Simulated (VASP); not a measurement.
Here is the system:

```xyz
4
Lattice="4.6333 0.0000 0.0000 -2.3166 4.0125 0.0000 0.0000 0.0000 7.6024" Properties=species:S:1:pos:R:3 pbc="T T T"
Cd     0.0000     2.6750     0.0027
Cd     2.3166     1.3375     3.8040
Te     0.0000     2.6750     2.8482
Te     2.3166     1.3375     6.6494
```

All values below come from PBE GGA, VASP's PBE PAW potentials (set 64) (plane waves; VASP). Run with PREC = Normal, 500 eV cut-off, 4×4×2 Γ-centred mesh, Gaussian smearing of 0.010 eV, potentials Cd_sv_GW Te_GW.

### Question
What does the run give for the energy per atom (σ→0)?

### Answer

- energy per atom (σ→0) = -2.413 eV/atom

The absolute energy has meaning only against runs of the same code, potentials and settings.

The structure comes from a computed database's CdTe entry (P6_3mc); how it stands against other phases isn't given here. The cell was not relaxed at this level.
